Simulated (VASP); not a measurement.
BeO (wurtzite): the PBEsol mean ε∞ (DFPT) against the volume, with shape and ions relaxed at each volume; PBEsol's own equilibrium is at 6.880 Å³/atom. VASP (PAW), 520 eV cut-off, 11×11×6 Γ-centred mesh, Gaussian smearing of 0.010 eV, potentials Be O.  Fit the value as a straight line in ln V.

| V (Å³/atom) | PBEsol mean ε∞ (DFPT) |
|---|---|
| 6.055 | 3.10 |
| 6.261 | 3.10 |
| 6.468 | 3.11 |
| 6.674 | 3.12 |
| 6.88 | 3.12 |
| 7.087 | 3.13 |

Fit the rows as the text says and predict the value at 7.293.

The slope against ln V is 0.20. The line misses the rows by up to 0.00 and gives 3.13 at 7.293. The run gave 3.14, +0.01 from the line.

Left out are failed runs and those whose mesh is unfit for this quantity.

The compound is BeO in the wurtzite structure.
